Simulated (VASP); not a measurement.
VASP runs on EuS (rock salt) share one base input (PBE GGA, plane waves, VASP's PBE PAW potentials (set 64)) and change the settings named in each case.

File KPOINTS:
```
kpoints
0
G
  7 7 7
0 0 0
```

### POSCAR
```
EuS
1
    0.0000000000     2.9006440000     3.0296430000
    2.8957010000     0.0000000000     3.0296430000
    2.8957010000     2.9006440000     0.0000000000
Eu S
1 1
Direct
  0.0000000000   0.0000000000   0.0000000000
  0.4855060000   0.5144940000   0.5144940000
```

**INCAR**
```
# general
SYSTEM =EuS
PREC   =Accurate
ENCUT  =400
LREAL  =.FALSE.
LASPH  =.TRUE.

# electronic loop
EDIFF  =1E-6
NELM   =100   # most electronic steps
ALGO   =Normal   # blocked Davidson
LMAXMIX=6

# smearing
ISMEAR =0
SIGMA  =0.05   # width (eV)

# functional
GGA    =PE

# ions
ISIF   =2   # forces and stress, cell fixed

# output
LWAVE  =.FALSE.
LCHARG =.FALSE.
```

POTCAR, in this order: Eu_2 S (PBE.64 set). Program: vasp_std.

| change | E(σ→0) (eV/atom) | pressure (GPa) |
|---|---|---|
| base run | -5.3002 | 0.27 |
| GGA = 91 | -5.3532 | (withheld) |
| IVDW = 12 | -5.6431 | -1.99 |
| AGGAC = 0.0, GGA = BO, LUSE_VDW = .TRUE., PARAM1 = 0.1833333333, PARAM2 = 0.22 | -3.4143 | (withheld) |
| IVDW = 13 | -5.5995 | -1.70 |

Problem. What belongs in the gaps?

Solution. 
- GGA = 91, pressure (GPa): 0.18
- AGGAC = 0.0, GGA = BO, LUSE_VDW = .TRUE., PARAM1 = 0.1833333333, PARAM2 = 0.22, pressure (GPa): -0.53

Energies of different potentials or functionals have different zeros. The 4f electrons are frozen in the core of the lanthanide potential, so 4f levels, which can set the real gap, and their magnetism are missing.

Left out are runs that ran out of time, are held back, or changed the cell or the kind of run, fixed moments of cells without a moment, rows past the twelfth, gaps on odd meshes, pressures of charged cells and columns that move by less than the noise.

The compound is EuS in the rock salt structure. The cell was not relaxed at this level, it is distorted from the ideal structure.
